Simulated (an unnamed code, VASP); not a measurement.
# AlGaN2 in two plane-wave programs, part 3 of 3

Wanted: the spread between two codes on one cell, functional and k mesh. The cell is generated by rule, not measured, and may not be a known phase. The cell is taken from a series of runs on this material, whose earlier steps may have relaxed, scaled, displaced or heated it; both programs get it as it stands.

VASP 6.6.1 and the unnamed code.

So far: The starting structure; VASP: zone-centre phonons, PBEsol.

The structure was built from a prototype and need not be the compound's stable phase.

### 3. The unnamed code: zone-centre phonons, PBEsol

Level of this step: the unnamed code beside VASP: Kohn-Sham DFT, plane waves, PBEsol (unnamed code).

The unnamed code runs on its PAW soft_1 files.

The same cell, functional and mesh now go to the unnamed code, which takes its cutoff from its data sets.

Input file input.yaml:

```yaml
crystal:
  lattice:
    - [3.1473733855, 0.0, 0.0]
    - [-1.5736866928, 2.7257053071, 0.0]
    - [0.0, 0.0, 10.1838710587]
  atoms:
    - { symbol: Ga, position: [0.3333333333, 0.6666666667, -0.0028217786] }
    - { symbol: "N", position: [0.3333333333, 0.6666666667, 0.1893451668] }
    - { symbol: Ga, position: [0.6666666667, 0.3333333333, 0.2531645973] }
    - { symbol: "N", position: [0.6666666667, 0.3333333333, 0.4459095344] }
    - { symbol: Al, position: [0.3333333333, 0.6666666667, 0.5025326008] }
    - { symbol: "N", position: [0.3333333333, 0.6666666667, 0.6889093936] }
    - { symbol: Al, position: [0.6666666667, 0.3333333333, 0.7462741048] }
    - { symbol: "N", position: [0.6666666667, 0.3333333333, 0.9326863809] }
kpoints:
  mp_grid: { grid: [9, 9, 3] }
hamiltonian:
  xc: pbesol
  pseudopotentials: { kind: paw, paw: { folder: soft_1 }, xc_functional: pbe }
scf:
  occupations: { method: fixed }
output:
  eigenvalues: true
phonons:
  method: dfpt
  dielectric: true
  rigid_motions: translations
```

The run is started by

```bash
> dft run input.yaml --threads 8 --pin off --max-ram 20480MiB --backend cpu --events-out ev --progress --plain --runs-dir out
```

Numbers of over 12 decimals in the logs are rounded to 6 here.

The program printed:

```text
Engine: dft, aarch64-unknown-linux-gnu
Pseudopotentials: kind: paw
Pseudopotential: Ga, paw, valence charge 13, recommended cutoff 420 eV (normal), soft_1/Ga.paw
Pseudopotential: N, paw, valence charge 5, recommended cutoff 420 eV (normal), soft_1/N.paw
Pseudopotential: Al, paw, valence charge 3, recommended cutoff 420 eV (normal), soft_1/Al.paw
Functional definition: PBEsol
  exchange = pbesol_x
  correlation = pbesol_c
Crystal: 8 atoms, lattice volume = 87.366 Å³
Basis set: ecut = 420 eV, 1679 PW (Γ), exchange–correlation on 48×48×144 points (8 copies of the dense FFT grid, shifted against one another)
Bands: 34, of which v1, the nominal top of the filled ones, is band 26 counted from 1 (25 counted from 0)
Symmetry: 6 space group operations
k-points: 70 of 243 (irreducible under 2 space group operations, time reversal used)
Non-local potential: Ga, projectors of the file, l = 0: 2, l = 1: 2, l = 2: 3, l = 3: 1
Non-local potential: N, projectors of the file, l = 0: 2, l = 1: 2, l = 2: 1
Non-local potential: Al, projectors of the file, l = 0: 2, l = 1: 2, l = 2: 1
PAW form: soft (Blöchl's): semilocal exchange-correlation on the pseudo side does not see the compensation charge
PAW frozen core: Ga, regenerated for the run's functional, and the local potential with it (the file was generated under x = pbe(κ = 0.804, μ = 0.219515), c = pbe(β = 0.066725))
PAW frozen core: N, regenerated for the run's functional, and the local potential with it (the file was generated under x = pbe(κ = 0.804, μ = 0.219515), c = pbe(β = 0.066725))
PAW frozen core: Al, regenerated for the run's functional, and the local potential with it (the file was generated under x = pbe(κ = 0.804, μ = 0.219515), c = pbe(β = 0.066725))
PAW one-centre angular grid: Ga, 590 points (default); XC on 64 Gauss nodes
PAW one-centre angular grid: N, 110 points (default); XC on 64 Gauss nodes
PAW one-centre angular grid: Al, 110 points (default); XC on 64 Gauss nodes
Initial density: superposition of atomic densities (chi_scale 0.1, normalization cell, long waves 23 % of neutral atoms (reshape's long-wave potential 1.23 eV rms, cloud 1.93 Å wide))
Initial wavefunctions: pseudopotential atomic-orbital guess
Functional: x = pbesol(κ = 0.804, μ = 0.123457), c = pbesol(β = 0.046)
SCF iter   1: F=—  HF=-10061.425871 eV  |F-HF|=—  |Δ(HF+E_count)|=         —  Δρ=1.18e-1  dr2=1.24e1  ethr=3.10e-3  ⟨swp⟩=4.6  Hψ=7997  notcnv=0  defer=408
preconditioner: auto → Resta (q_TF=auto, 2.502 Å⁻¹)  ε∞=4.0  [insulator: Δε(μ)=3.447 eV  Ē_g=16.556 eV  n_scr=26 (ndim 8)  ℏωp=28.6 eV  f_vac=0.000  ε∞_Penn≈4.0]
SCF iter   2: F=—  HF=-10057.988859 eV  |F-HF|=—  |Δ(HF+E_count)|=    3.44e0  Δρ=4.64e-2  dr2=1.31e0  ethr=3.10e-3  ⟨swp⟩=2.6  Hψ=5170  notcnv=0  defer=377
SCF iter   3: F=—  HF=-10057.640807 eV  |F-HF|=—  |Δ(HF+E_count)|=   3.48e-1  Δρ=1.95e-2  dr2=2.64e-1  ethr=2.53e-3  ⟨swp⟩=2.0  Hψ=2347  notcnv=0  defer=409
SCF iter   4: F=—  HF=-10057.573670 eV  |F-HF|=—  |Δ(HF+E_count)|=   6.71e-2  Δρ=2.85e-3  dr2=5.70e-3  ethr=5.09e-4  ⟨swp⟩=3.0  Hψ=4696  notcnv=0  defer=414
SCF iter   5: F=—  HF=-10057.577448 eV  |F-HF|=—  |Δ(HF+E_count)|=   3.78e-3  Δρ=2.39e-3  dr2=2.66e-3  ethr=1.10e-5  ⟨swp⟩=2.0  Hψ=4273  notcnv=0  defer=420
SCF iter   6: F=—  HF=-10057.575547 eV  |F-HF|=—  |Δ(HF+E_count)|=   1.90e-3  Δρ=3.56e-4  dr2=1.29e-4  ethr=5.11e-6  ⟨swp⟩=2.0  Hψ=4113  notcnv=0  defer=420
SCF iter   7: F=—  HF=-10057.575570 eV  |F-HF|=—  |Δ(HF+E_count)|=   2.28e-5  Δρ=1.65e-4  dr2=2.43e-5  ethr=2.48e-7  ⟨swp⟩=2.0  Hψ=3917  notcnv=0  defer=355
SCF iter   8: F=—  HF=-10057.575573 eV  |F-HF|=—  |Δ(HF+E_count)|=   3.43e-6  Δρ=6.29e-5  dr2=4.83e-6  ethr=4.67e-8  ⟨swp⟩=2.0  Hψ=3657  notcnv=0  defer=257
SCF iter   9: F=—  HF=-10057.575576 eV  |F-HF|=—  |Δ(HF+E_count)|=   2.62e-6  Δρ=2.37e-5  dr2=6.42e-7  ethr=9.29e-9  ⟨swp⟩=2.1  Hψ=3206  notcnv=0  defer=238
SCF iter  10: F=—  HF=-10057.575576 eV  |F-HF|=—  |Δ(HF+E_count)|=   2.88e-8  Δρ=1.15e-5  dr2=1.41e-7  ethr=1.23e-9  ⟨swp⟩=3.0  Hψ=3966  notcnv=0  defer=238
SCF iter  11: F=—  HF=-10057.575576 eV  |F-HF|=—  |Δ(HF+E_count)|=   2.69e-8  Δρ=3.05e-6  dr2=6.81e-9  ethr=2.72e-10  ⟨swp⟩=2.0  Hψ=3513  notcnv=0  defer=238
SCF iter  12: F=—  HF=-10057.575576 eV  |F-HF|=—  |Δ(HF+E_count)|=   1.78e-9  Δρ=1.24e-6  dr2=8.70e-10  ethr=1.31e-11  ⟨swp⟩=2.0  Hψ=3889  notcnv=0  defer=238
SCF iter  13: F=—  HF=-10057.575576 eV  |F-HF|=—  |Δ(HF+E_count)|=  1.16e-10  Δρ=4.39e-7  dr2=1.55e-10  ethr=1.67e-12  ⟨swp⟩=2.0  Hψ=3954  notcnv=0  defer=238
SCF iter  14: F=-10057.575576 eV  HF=-10057.575576 eV  |F-HF|=9.09e-12  |Δ(HF+E_count)|=  1.82e-11  Δρ=1.51e-7  dr2=1.56e-11  ethr=1.00e-12  ⟨swp⟩=12.5  Hψ=14160  notcnv=0
SCF 1 converged in 14 iterations: F = -10057.575576 eV  dr2 = 1.56e-11
[...]
preconditioner: auto → Resta (q_TF=auto, 2.502 Å⁻¹)  ε∞=5.6  [insulator: Δε(μ)=3.015 eV  Ē_g=13.332 eV  n_scr=26 (ndim 8)  ℏωp=28.6 eV  f_vac=0.000  ε∞_Penn≈5.6]
SCF iter   2: F=—  HF=-10057.524372 eV  |F-HF|=—  |Δ(HF+E_count)|=   6.55e-6  Δρ=2.12e-4  dr2=1.41e-5  ethr=6.40e-8
SCF iter   3: F=—  HF=-10057.524372 eV  |F-HF|=—  |Δ(HF+E_count)|=   5.05e-7  Δρ=3.42e-5  dr2=5.18e-7  ethr=2.71e-8
SCF iter   4: F=-10057.524371 eV  HF=-10057.524371 eV  |F-HF|=6.77e-8  |Δ(HF+E_count)|=   7.89e-7  Δρ=8.60e-6  dr2=3.85e-8  ethr=9.97e-10
SCF 1 converged in 4 iterations: F = -10057.524371 eV  dr2 = 3.85e-8
  greatest PAW one-centre occupation: 0.995 electrons in one spin orbital (limit 2), on the Ga atom at site 0 (counted from 0), in its partial waves of l = 2
DFPT response loops at Γ: preconditioner auto → Resta (q_TF=auto, 2.502 Å⁻¹)  ε∞=4.5 (no band partly filled); β = 1.00, the filter's whole step (`scf.mixing.beta` (0.50) is not read by the response loops at its default; to damp them type it under 1.00, their step now; it binds the ground state too); Broyden in place of MSR1
WARN: field response: ε∞ stands inside a basis, on 10×10×4 points; the force constants stand on the 9×9×3 k-mesh, whose period is 13.93 times the interband length at k = (0.0000, 0.0000, 0.0000), direct gap 2.708 eV, under 14: take them and everything formed from them as unconverged, and compare with a denser kpoints.mp_grid
SCF converged after 14 iterations
Free energy (F): -10057.575576 eV
Harris-Foulkes:  -10057.575576 eV  (|F-HF|=9.09e-12)
Internal energy: -10057.575576 eV  (E = F + TS)
E sigma→0 (E₀):  -10057.575576 eV
Fermi energy:    8.520903 eV
--- Per-component energies (eV) ---
  E_band       = -2.028893
  E_kinetic    = 792.878208
  E_local      = -5191.024781  (includes V_loc(G=0)·N_el)
  E_nonlocal   = -17.900516
  E_hartree    = 2904.344628
  E_xc         = -438.651744
  E_vxc        = -474.403201  (∫ρ·V_xc dr)
  E_paw        = -5321.118372  (= ΣΔE_a)
  E_vpaw       = -920.270992  (= ΣTr[D̂ρ^β])
  E_aug_tail   = 0.003122  (compensation charges beyond the density's cutoff)
  E_ewald      = -2787.982752
  E_core_change = 1.876632  (= ΣΔE_core)
  E_smearing   = -0.000000  (= −TS)
  E_closure    = 0.000000  (closes the sum)
  Σ components = -10057.575576   (vs F -10057.575576, Δ=0.00e0)
--- Band table (eV; the first three rows and the last of 70) ---
  k-point 0: bands = [... 22 lower, 8.0234, 8.3537, 8.5209, 8.5209, 11.2290, 13.1421, 13.7185, 14.2729, ... 4 higher]
  k-point 1: bands = [... 22 lower, 8.0617, 8.0617, 8.5080, 8.5080, 11.7454, 12.8091, 13.6156, 14.3137, ... 4 higher]
  k-point 2: bands = [... 22 lower, 7.6859, 7.8194, 8.2637, 8.3898, 11.9939, 13.7591, 14.1831, 14.7485, ... 4 higher]
  k-point 69: bands = [... 22 lower, 6.2271, 6.5789, 7.2113, 7.4082, 14.2537, 14.3323, 14.6960, 15.0541, ... 4 higher]
--- Phonons (Γ-DFPT): 16 representative perturbations + reference, on 70 of 243 k-points (Σ response iterations 57) ---
  k mesh reduced under 2 symmetry operations, with k and −k counted as one. Each operation leaves every solved perturbation unchanged. A smaller set is not considered because the run solves the response to a homogeneous field
  ASR residual: 2.031e-4 → 0.000e0 eV/Å²; symmetrization residual: 1.980e-4 eV/Å²
  ASR residual per site (eV/Å²): 3.10e-5 3.26e-5 2.03e-4 5.81e-5 1.98e-4 5.44e-5 1.07e-4 4.38e-5
  Γ frequencies (cm⁻¹): 0.00 0.00 0.00 116.37 116.37 135.44 135.44 204.03 204.03 256.04 288.76 454.17 562.07 562.52 562.52 570.33 570.33 626.98 626.98 636.98 636.98 690.48 762.97 766.13
  ε∞ (high-frequency dielectric tensor):
        5.113134    -0.000000    -0.000000
       -0.000000     5.113134    -0.000000
       -0.000000    -0.000000     5.287217
  ε⁰ (static dielectric tensor: ions relaxed, cell fixed):
        9.091661    -0.000000    -0.000000
       -0.000000     9.091661    -0.000000
       -0.000000    -0.000000    10.403935
  ε⁰ − ε∞ (ionic part):
        3.978527    -0.000000    -0.000000
       -0.000000     3.978527    -0.000000
       -0.000000    -0.000000     5.116718
  softest optical mode at Γ: 116.37 cm⁻¹; the repairs (sum rule, projections) moved no ω² at Γ by more than (9.71 cm⁻¹)²
  Born effective charges Z* (e; rows j = field, columns β = displacement):
    site 0:
         2.60328   -0.00000   -0.00000
        -0.00000    2.60328   -0.00000
        -0.00000   -0.00000    2.67418
    site 1:
        -2.58689    0.00000    0.00000
         0.00000   -2.58689    0.00000
         0.00000    0.00000   -2.50267
    site 2:
         2.60540   -0.00000   -0.00000
        -0.00000    2.60540   -0.00000
        -0.00000   -0.00000    2.38542
    site 3:
        -2.47790   -0.00000    0.00000
         0.00000   -2.47790    0.00000
         0.00000    0.00000   -2.75000
    site 4:
         2.52613   -0.00000   -0.00000
        -0.00000    2.52613   -0.00000
        -0.00000   -0.00000    2.70824
    site 5:
[...]
site 6:
[...]
site 7:
[...]
Z* charge neutrality: 9.698e-3 e pre-enforcement
  solved inside a basis spanned on kpoints, on 10×10×4 k-points, its susceptibility summed on 14×14×4: ε∞ is read to err by 2.1e-2, Z* by 1.6e-2 e (field_mesh: kpoints solves on kpoints); Z* is corrected for what the basis lacks
  optical modes at Γ without the LO–TO term, one row a degenerate level:
      ω (cm⁻¹)  modes    IR ((D/Å)²/amu)
[...]
optical modes at Γ + LO–TO along q̂ = [1.0000, 0.0000, 0.0000]:
      ω (cm⁻¹)  modes    IR ((D/Å)²/amu)
[...]
optical modes at Γ + LO–TO along q̂ = [0.0000, 1.0000, 0.0000]:
      ω (cm⁻¹)  modes    IR ((D/Å)²/amu)
[...]
optical modes at Γ + LO–TO along q̂ = [0.0000, 0.0000, 1.0000]:
      ω (cm⁻¹)  modes    IR ((D/Å)²/amu)
[...]
562.52      2            45.4654
        570.33      2             6.0977
        626.98      2             9.1049
        636.98      2            56.4987
        689.04      1             0.9680
        713.27      1            15.3103
        765.20      1             0.0315
        837.73      1            50.9144
```

Elapsed: 1.8 min, on 8 threads of Arm Neoverse V1, shared host; peak memory 1.4 GiB.

In the SCF lines HF is the Harris–Foulkes energy and dr2 the Hartree energy of the density residual, in eV; the loop may stop once dr2 is under the threshold and the program's other checks hold. Hψ counts applications of the Hamiltonian.

### 4. Differences

Known differences besides the potentials themselves: fixed occupations in the unnamed code, narrow Gaussian smearing in VASP; the cutoff is 420 eV in the unnamed code and 600 eV in VASP; the unnamed code makes its cores anew for this functional, VASP keeps those of its PBE data sets. Total energies have different zeros and are not compared.

Both answers:

| quantity | unnamed code | VASP | difference |
| --- | --- | --- | --- |
| ε∞ xx | 5.11 | 5.09 | +0.37 % |
| ε∞ yy | 5.11 | 5.09 | +0.37 % |
| ε∞ zz | 5.29 | 5.26 | +0.54 % |
| Born charge of Ga1 (mean of the diagonal) (e) | 2.63 | 2.62 | 0.00 |
| Born charge of N3 (mean of the diagonal) (e) | -2.56 | -2.56 | 0.00 |
| Born charge of Al7 (mean of the diagonal) (e) | 2.59 | 2.57 | +0.02 |

Zone-centre modes by rising frequency (cm⁻¹; imaginary ones negative):

| program | modes |
| --- | --- |
| unnamed code | 0.0, 0.0, 0.0, 116.4, 116.4, 135.4, 135.4, 204.0, 204.0, 256.0, 288.8, 454.2, 562.1, 562.5, 562.5, 570.3, 570.3, 627.0, 627.0, 637.0, 637.0, 690.5, 763.0, 766.1 |
| VASP | -0.3, -0.3, -0.1, 116.3, 116.3, 135.6, 135.6, 204.4, 204.4, 256.6, 289.3, 454.6, 559.3, 559.3, 561.3, 567.3, 567.3, 629.8, 629.8, 639.6, 639.6, 690.6, 764.1, 766.6 |

The two lists differ in the order or number of single and degenerate modes, so they aren't paired one by one; the r.m.s. figure in the results sets the two lists side by side in order.

### 5. Results

```json
{
  "r.m.s. difference of the optical zone-centre modes, each program's sorted by frequency (zone-centre phonons, PBEsol)": "1.8 cm⁻¹",
  "difference in ε∞ zz (zone-centre phonons, PBEsol)": "+0.5 %"
}
```

In words: The r.m.s. difference of the optical zone-centre modes, each program's sorted by frequency is 1.8 cm⁻¹ (zone-centre phonons, PBEsol). Among the rows given in per cent, the largest difference of the zone-centre phonons, PBEsol pair is in ε∞ zz, +0.5 %. Such differences can come from data sets, numerical settings and the points named under the comparisons, not from the functional's error against experiment.

[Lines on the potential files, build, host, timing and source positions are cut from VASP's logs without a mark.]

[Logs are printed without paths, hosts, clocks, repeated set-up lines and the standing remarks that a program may print on its own settings, such as how far it seeks lower states.]

[Hosts, paths, dates, database ids (printed as entryN), source tags and the programs' standing remarks are cut or masked in the printed files.]

[VASP runs that did not converge can be left out without a line of their own.]
